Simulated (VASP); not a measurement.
# LiAl32 (a cell with a defect) in VASP: single point with PBE+D3(BJ)

Aim: the single point of LiAl32 (a cell with a defect) with PBE+D3(BJ).

Program: VASP 6.6.1. These are calculated values, not measurements. Logs are shortened: lines on timing, memory, paths and dates and some standing lists are left out, and cuts for length are marked.

**1. The cell of the first run**

The cell holds a defect, 33 atoms: a = 8.100 Å, b = 8.100 Å, c = 8.100 Å, α = 90.00°, β = 90.00°, γ = 90.00°.

**2. Single point, PBE+D3(BJ)**

Contents of INCAR:

```
ALGO = Normal
EDIFF = 1E-7
ENCUT = 520
GGA = PE
ISIF = 2
ISMEAR = 0
IVDW = 12
LASPH = True
LCHARG = False
LREAL = Auto
LWAVE = False
NBANDS = 72
NELM = 80
PREC = Accurate
SIGMA = 0.15
```

Contents of KPOINTS:

```
k-points
0
Gamma
  2 2 2
```

Contents of POSCAR:

```
LiAl32
1.0
    8.1000000000      0.0000000000      0.0000000000
    0.0000000000      8.1000000000      0.0000000000
    0.0000000000      0.0000000000      8.1000000000
Al Li
32 1
Direct
    0.5243158025     -0.1128656790     -0.0000322222
    0.7262739506      0.2317249383      0.0001170370
    0.7525081481     -0.0034411111      0.2514041975
    0.0244133333      0.0195464198      0.0001166667
    0.2284934568      0.3586949383     -0.0001925926
    0.5234028395      0.5245306173      0.0001062963
    0.8024950617      0.7601839506      0.0000295062
    0.2524320988     -0.0039358025      0.2600500000
    0.4964641975      0.2551630864      0.2587651852
    0.7476269136      0.4987686420      0.2597250617
    0.5090337037      0.0031228395      0.5001583951
    0.7534302469      0.2475285185      0.5000950617
    0.7524698765     -0.0033818519      0.7488006173
   -0.0487764198      0.4889730864      0.0001414815
    0.2267418519      0.7266992593      0.0000386420
   -0.0031606173      0.2535822222      0.2520416049
    0.2465218519      0.5123465432      0.2794651852
    0.5028135802      0.7380479012      0.2810954321
   -0.0042043210      0.0033475309      0.5001022222
    0.2406055556      0.2482687654      0.5001187654
    0.5034435802      0.4880571605      0.5000633333
    0.7577306173      0.7481122222      0.5000298765
    0.2527008642     -0.0039766667      0.7402988889
    0.4962324691      0.2552602469      0.7416286420
    0.7476620988      0.4987434568      0.7404234568
    0.0029525926      0.7518050617      0.2602313580
   -0.0075186420      0.5023955556      0.4999922222
    0.2460595062      0.7616082716      0.5000148148
   -0.0031574074      0.2536313580      0.7481886420
    0.2464418519      0.5125312346      0.7203998765
    0.5028702469      0.7379703704      0.7188955556
    0.0029380247      0.7518969136      0.7398365432
    0.3758127160      0.1223620988      0.0002886420
```

Potentials or basis: VASP PAW PBE potentials, release 64 (Al, Li_sv).

On the command line:

```
$ cat potpaw_PBE.64/Al/POTCAR potpaw_PBE.64/Li_sv/POTCAR > POTCAR
$ mpirun -np 1 vasp_std > vasp.out
```

OUTCAR:

```text
EDIFF = 1E-7
   ENCUT = 520
   GGA = PE
   ISIF = 2
   ISMEAR = 0
   IVDW = 12
   LASPH = True
   LREAL = Auto
   NELM = 80
   PREC = Accurate
 IVDW          = 12

 ion  position               nearest neighbor table
   1  0.524  0.887  1.000-  33 2.25   7 2.48  31 2.58  18 2.58  15 2.74  13 2.89   3 2.89   6 2.94
                            23 3.17   8 3.17   2 3.24
   2  0.726  0.232  0.000-  14 2.77  13 2.80   3 2.80   9 2.81  24 2.81   6 2.89   4 2.96  33 2.97
                            16 3.00  29 3.00  10 3.02  25 3.02   1 3.24
   3  0.753  0.997  0.251-   2 2.80  19 2.82  11 2.82   7 2.82  26 2.84  22 2.85  12 2.86  16 2.87
                             1 2.89  18 2.92   9 2.95   4 3.00
   4  0.024  0.020  0.000-   7 2.76  16 2.79  29 2.79   8 2.81  23 2.81  15 2.88   2 2.96  33 2.97
                             3 3.00  13 3.01  26 3.03  32 3.03   5 3.21
   5  0.228  0.359  1.000-  33 2.26  14 2.48  30 2.59  17 2.59   6 2.74  29 2.90  16 2.90  15 2.98
                            24 3.13   9 3.13   4 3.21
   6  0.523  0.525  0.000-   5 2.74  10 2.79  25 2.79  18 2.86  31 2.86   2 2.89  15 2.91   1 2.94
                             7 2.96  24 3.03   9 3.03  17 3.19  30 3.19
   7  0.802  0.760  0.000-   1 2.48  14 2.51  32 2.66  26 2.66   4 2.76  13 2.82   3 2.82   6 2.96
                            25 3.02  10 3.02  18 3.33  31 3.33
   8  0.252  0.996  0.260-  33 2.54  28 2.72   4 2.81  20 2.82  26 2.83  19 2.85  11 2.85   9 2.88
                            18 2.92  16 2.94  15 3.04   1 3.17
   9  0.496  0.255  0.259-  33 2.55  21 2.72   2 2.81  11 2.83  10 2.83  20 2.85  12 2.86   8 2.88
[... 34 lines left out ...]
                             3 2.84  10 2.91  14 3.02   4 3.03
  27  0.992  0.502  0.500-  30 2.72  17 2.73  22 2.75  10 2.78  25 2.78  26 2.80  32 2.80  12 2.83
                            16 2.85  29 2.85  20 2.88  28 2.94
  28  0.246  0.762  0.500-  30 2.69  17 2.70   8 2.72  23 2.72  18 2.74  31 2.74  26 2.77  32 2.77
                            19 2.82  11 2.89  27 2.94  21 3.04
  29  0.997  0.254  0.748-   4 2.79  12 2.82  14 2.82  20 2.82  25 2.83  27 2.85  19 2.85  13 2.87
                             5 2.90  30 2.92  23 2.94   2 3.00
  30  0.246  0.513  0.720-   5 2.59  28 2.69  27 2.72  21 2.75  31 2.77  32 2.77  20 2.79  15 2.86
                            24 2.91  29 2.92   6 3.19  14 3.30
  31  0.503  0.738  0.719-   1 2.58  21 2.69  22 2.72  28 2.74  30 2.77  25 2.78  11 2.78   6 2.86
                            23 2.92  13 2.92  15 3.19   7 3.33
  32  0.003  0.752  0.740-   7 2.66  28 2.77  30 2.77  22 2.78  15 2.79  27 2.80  19 2.81  23 2.83
                            13 2.84  25 2.91  14 3.03   4 3.03
  33  0.376  0.122  0.000-   1 2.25   5 2.26   8 2.54  23 2.54   9 2.55  24 2.55   4 2.97   2 2.97

  LATTYP: Found a simple cubic cell.
 ALAT       =     8.1000000000

  Lattice vectors:

 A1 = (   8.1000000000,   0.0000000000,   0.0000000000)
 A2 = (   0.0000000000,   8.1000000000,   0.0000000000)
 A3 = (   0.0000000000,   0.0000000000,   8.1000000000)

Analysis of symmetry for initial positions (statically):
=====================================================================
 Subroutine PRICEL returns:
 Original cell was already a primitive cell.

 Routine SETGRP: Setting up the symmetry group for a
 simple cubic supercell.

 Subroutine GETGRP returns: Found  1 space group operations
 (whereof  1 operations were pure point group operations)
 out of a pool of 48 trial point group operations.

The static configuration has the point symmetry C_1 .

Analysis of symmetry for dynamics (positions and initial velocities):
=====================================================================
 Subroutine PRICEL returns:
 Original cell was already a primitive cell.

 Routine SETGRP: Setting up the symmetry group for a
 simple cubic supercell.

 Subroutine GETGRP returns: Found  1 space group operations
 (whereof  1 operations were pure point group operations)
 out of a pool of 48 trial point group operations.

The dynamic configuration has the point symmetry C_1 .

 Subroutine INISYM returns: Found  1 space group operations
 (whereof  1 operations are pure point group operations),
 and found     1 'primitive' translations

----------------------------------------------------------------------------------------

                                     Primitive cell

  volume of cell :     531.4410

  direct lattice vectors                    reciprocal lattice vectors
     8.100000000  0.000000000  0.000000000     0.123456790  0.000000000  0.000000000
     0.000000000  8.100000000  0.000000000     0.000000000  0.123456790  0.000000000
     0.000000000  0.000000000  8.100000000     0.000000000  0.000000000  0.123456790

  length of vectors
     8.100000000  8.100000000  8.100000000     0.123456790  0.123456790  0.123456790

[... 84 lines left out ...]
     0.000000000  0.000000000  0.061728395     0.000000000  0.000000000  0.500000000

  Length of vectors
     0.061728395  0.061728395  0.061728395

  Shift w.r.t. Gamma in fractional coordinates (k-lattice)
     0.000000000  0.000000000  0.000000000

 Subroutine IBZKPT returns following result:
 ===========================================

 Found      8 irreducible k-points:

 Following reciprocal coordinates:
            Coordinates               Weight
  0.000000  0.000000  0.000000      1.000000
  0.500000  0.000000  0.000000      1.000000
  0.000000  0.500000  0.000000      1.000000
  0.000000  0.000000  0.500000      1.000000
  0.500000  0.500000  0.000000      1.000000
  0.000000  0.500000  0.500000      1.000000
  0.500000  0.000000  0.500000      1.000000
  0.500000  0.500000  0.500000      1.000000
   k-points           NKPTS =      8   k-points in BZ     NKDIM =      8   number of bands    NBANDS=     72
   number of dos      NEDOS =    301   number of ions     NIONS =     33
   total plane-waves  NPLWV = 216000
   dimension x,y,z NGX =    60 NGY =   60 NGZ =   60
   dimension x,y,z NGXF=   120 NGYF=  120 NGZF=  120
   ions per type =              32   1
   NGX,Y,Z   is equivalent  to a cutoff of  12.31, 12.31, 12.31 a.u.
   NGXF,Y,Z  is equivalent  to a cutoff of  24.63, 24.63, 24.63 a.u.
 SYSTEM =  unknown system
   PREC   = accura    normal or accurate (medium, high low for compatibility)
   ISTART =      0    job   : 0-new  1-cont  2-samecut
   ICHARG =      2    charge: 1-file 2-atom 10-const
   ISPIN  =      1    spin polarized calculation?
   LNONCOLLINEAR =      F non collinear calculations
   LSORBIT =      F    spin-orbit coupling
   LASPH  =      T    aspherical Exc in radial PAW
   ENCUT  =  520.0 eV  38.22 Ry    6.18 a.u.  15.06 15.06 15.06*2*pi/ulx,y,z
   NELM   =     80;   NELMIN=  2; NELMDL= -5     # of ELM steps
   EDIFF  = 0.1E-06   stopping-criterion for ELM
   LREAL  =      T    real-space projection
   EDIFFG = 0.1E-05   stopping-criterion for IOM
   NSW    =      0    number of steps for IOM
   IBRION =     -1    ionic relax: 0-MD 1-quasi-New 2-CG
   NFREE  =      0    steps in history (QN), initial steepest desc. (CG)
   ISIF   =      2    stress and relaxation
   ISYM   =      2    0-nonsym 1-usesym 2-fastsym
   POTIM  = 0.5000    time-step for ionic-motion
   TEBEG  =    0.0;   TEEND  =   0.0 temperature during run
   PSTRESS=    0.0 pullay stress
   NELECT =      99.0000    total number of electrons
   NUPDOWN=      -1.0000    fix difference up-down
   EMIN   =  10.00;   EMAX   =-10.00  energy-range for DOS
   EFERMI =   0.00;   METHOD = LEGACY
   ISMEAR =     0;   SIGMA  =   0.15  broadening in eV -4-tet -1-fermi 0-gaus
   EFERMI_NEDOS =   21; number of points for ismear=-14 and -15
   IALGO  =     38    algorithm
   IMIX   =      4    mixing-type and parameters
     AMIX     =   0.40;   BMIX     =  1.00
     AMIX_MAG =   1.60;   BMIX_MAG =  1.00
  volume/ion in A,a.u.               =      16.10       108.68
  Fermi-wavevector in a.u.,A,eV,Ry     =   0.934978  1.766853 11.894002  0.874184
  Thomas-Fermi vector in A             =   2.061839
   LORBIT       =      0    0 simple, 1 ext, 2 COOP (PROOUT), +10 PAW based schemes
   GGA     = PE    functional components
   LHFCALC =     F    Hartree Fock is set to
   AEXX    =    0.0000 exact exchange contribution
   IVDW    =    12    specifies the selected vdW correction
   LEPSILON=     F    determine dielectric tensor
   LRPA    =     F    only Hartree local field effects (RPA)
 non-spin polarized calculation
 Gauss-broadening in eV      SIGMA  =   0.15
  energy-cutoff  :      520.00
  volume of cell :      531.44
 maximum number of plane-waves:     14400
   NGX = 31   NGY = 31   NGZ = 31

 number of electron      99.0000000 magnetization

 Free energy of the ion-electron system (eV)
  ---------------------------------------------------
  ext. energy  EPLUGINS =         0.00000000
  ---------------------------------------------------
  free energy    TOTEN  =      -119.47350464 eV

  energy without entropy =     -119.34112934  energy(sigma->0) =     -119.40731699

 E-fermi :   7.7069     XC(G=0): -10.2085

 val. band max:        7.7051751791   @ k =   0.5000   0.5000   0.5000
 cond. band min:       7.7078239822   @ k =   0.0000   0.5000   0.0000
 fundamental gap:      0.0026488031
 Fermi energy:         7.7068942470

 k-point     1 :       0.0000    0.0000    0.0000
  band No.  band energies     occupation
      1     -38.1573      2.00000
      2      -3.1651      2.00000
      3      -1.0931      2.00000
      4      -1.0092      2.00000
      5      -0.9614      2.00000
      6      -0.9555      2.00000
[... 501 lines left out ...]
     60      10.9145      0.00000
     61      10.9984      0.00000
 [bands above 61 left out]

------------------------ aborting loop because EDIFF is reached ----------------------------------------

 Edisp (eV)  -11.22534

 E8    (eV) :    -5.0159

  FORCE on cell =-STRESS in cart. coord.  units (eV):
  Direction    XX          YY          ZZ          XY          YZ          ZX
  --------------------------------------------------------------------------------------
  -------------------------------------------------------------------------------------
  Total       0.85099     1.79570     2.03340    -5.18956    -0.01173     0.00242
  in kB       2.56554     5.41363     6.13025   -15.64538    -0.03537     0.00730
  external pressure =        4.70 kB  Pullay stress =        0.00 kB

 VOLUME and BASIS-vectors are now :
 -----------------------------------------------------------------------------
  energy-cutoff  :      520.00
  volume of cell :      531.44
      direct lattice vectors                 reciprocal lattice vectors
     8.100000000  0.000000000  0.000000000     0.123456790  0.000000000  0.000000000
     0.000000000  8.100000000  0.000000000     0.000000000  0.123456790  0.000000000
     0.000000000  0.000000000  8.100000000     0.000000000  0.000000000  0.123456790

 POSITION                                       TOTAL-FORCE (eV/Angst)
 -----------------------------------------------------------------------------------
      4.24696      7.18579      8.09974         0.007954     -0.012059     -0.000213
      5.88282      1.87697      0.00095        -0.004524      0.002755      0.000076
      6.09532      8.07213      2.03637        -0.001621     -0.004748      0.000330
      0.19775      0.15833      0.00095         0.004736     -0.003644     -0.000039
      1.85080      2.90543      8.09844        -0.006986      0.007231      0.002350
      4.23956      4.24870      0.00086         0.003806      0.002376     -0.001149
[... 25 lines left out ...]
      0.02380      6.09037      5.99268        -0.000898     -0.004542      0.000935
      3.04408      0.99113      0.00234        -0.003118     -0.000007      0.000599
 -----------------------------------------------------------------------------------
    total drift:                                0.011873     -0.007505      0.005244

  FREE ENERGIE OF THE ION-ELECTRON SYSTEM (eV)
  ---------------------------------------------------
  free  energy   TOTEN  =      -130.6988485247 eV

  energy  without entropy=     -130.5664732220  energy(sigma->0) =     -130.63266087
```

Wall time 13 min (1 thread of Intel Xeon 8259CL, shared host); peak memory 0.57 GiB.

What came out:

```
Free energy                : -130.6988 eV
Largest force              : 0.014 eV/Å
Band gap on the k mesh     : zero (an odd number of electrons rules out a gap without spin polarisation)
Dispersion energy per atom : -0.340 eV
```

Forces on the atoms (eV/Å):
```
Al   0.008 -0.012  0.000
Al  -0.005  0.003  0.000
Al  -0.002 -0.005  0.000
Al   0.005 -0.004  0.000
Al  -0.007  0.007  0.002
Al   0.004  0.002 -0.001
Al   0.004  0.002  0.001
Al   0.000  0.002  0.006
Al   0.001 -0.001  0.002
Al   0.000  0.003  0.000
Al   0.001 -0.003 -0.002
Al   0.000 -0.003  0.001
Al   0.001 -0.004 -0.001
Al  -0.001  0.000 -0.001
Al  -0.002  0.003  0.000
Al   0.002  0.005 -0.004
Al   0.000  0.002  0.005
Al  -0.001 -0.001  0.006
Al   0.000  0.001  0.002
Al  -0.001  0.004 -0.001
Al   0.000 -0.004 -0.001
Al   0.000 -0.003  0.000
Al  -0.007  0.001 -0.008
Al   0.004  0.001 -0.004
Al   0.002  0.002  0.000
Al  -0.001 -0.004 -0.001
Al  -0.001  0.003  0.001
Al   0.001  0.001  0.000
Al  -0.001  0.003  0.000
Al   0.001  0.002 -0.003
Al  -0.001 -0.001 -0.003
Al  -0.001 -0.005  0.001
Li  -0.003  0.000  0.001
```

Levels at points of the mesh, in eV from the Fermi level:
| k point | band 46 | band 47 | band 48 | band 49 | band 50 | band 51 | band 52 | band 53 |
| --- | --- | --- | --- | --- | --- | --- | --- | --- |
| (0.00, 0.00, 0.00) | -0.16 | -0.05 | 0.21 | 0.32 | 0.37 | 0.57 | 0.58 | 0.85 |
| (0.50, 0.00, 0.00) | -0.29 | -0.26 | -0.19 | -0.06 | 0.04 | 0.06 | 0.11 | 0.59 |
| (0.00, 0.50, 0.00) | -0.45 | -0.24 | -0.23 | 0.00 | 0.04 | 0.07 | 0.11 | 0.34 |
| (0.00, 0.00, 0.50) | -0.29 | -0.25 | -0.23 | -0.22 | -0.01 | 0.27 | 0.32 | 0.65 |
| (0.50, 0.50, 0.00) | -0.37 | -0.35 | -0.15 | 0.23 | 0.91 | 0.96 | 0.98 | 1.07 |
| (0.00, 0.50, 0.50) | -0.45 | -0.30 | -0.23 | -0.15 | 0.78 | 0.93 | 0.97 | 1.04 |
| (0.50, 0.00, 0.50) | -0.47 | -0.36 | -0.30 | -0.30 | 0.73 | 0.88 | 0.98 | 1.02 |
| (0.50, 0.50, 0.50) | -0.57 | -0.51 | -0.48 | -0.43 | -0.34 | -0.29 | -0.26 | -0.23 |

Caveat: the k points lie up to 0.39 Å⁻¹ apart, too coarse for converged energies and pressures of a metal; the cutoff is under 1.25 times the usual one of these potentials, so pressure, stress and relaxed cells hold a basis-set (Pulay) error.
